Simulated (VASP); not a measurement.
NbC (rock salt) is relaxed at rising pressure, each step from the one before. Symmetry mostly holds the structure type, and other phases were not tried. The mesh follows the cell, and a change of mesh leaves a small step in the series.

Data:

```
NbC
1.0
    0.00000     2.21361     2.21361
    2.21361     0.00000     2.21361
    2.21361     2.21361     0.00000
Nb C
1 1
Direct
  0.00000   0.00000   0.00000
  0.50000   0.50000   0.50000
```

Method: LDA (Ceperley-Alder, Perdew-Zunger), VASP's LDA PAW potentials (set 64) (plane waves; VASP). Settings: 620 eV cut-off, 14×14×14 Γ-centred mesh, first-order Methfessel-Paxton smearing of 0.10 eV, potentials Nb_sv C.

```
P (GPa)  V (Å³/atom)  H − H(0) (eV/atom)  space group  gap on the mesh (eV)    k-mesh
-------  -----------  ------------------  -----------  --------------------  --------
0              10.85               0.000        Fm-3m                  0.00  14×14×14
5              10.69               0.336        Fm-3m                  0.00  14×14×14
10             10.54               0.668        Fm-3m                  0.00  14×14×14
20             10.28               1.317        Fm-3m                  0.00  14×14×14
30             10.04               1.954        Fm-3m                  0.00  15×15×15
45              9.73               2.880        Fm-3m                  0.00  15×15×15
```

Pressures at which the relaxation failed are left out.

The compound is NbC in the rock salt structure. The electron count is odd and the run is not spin-polarised, which forces a metal.
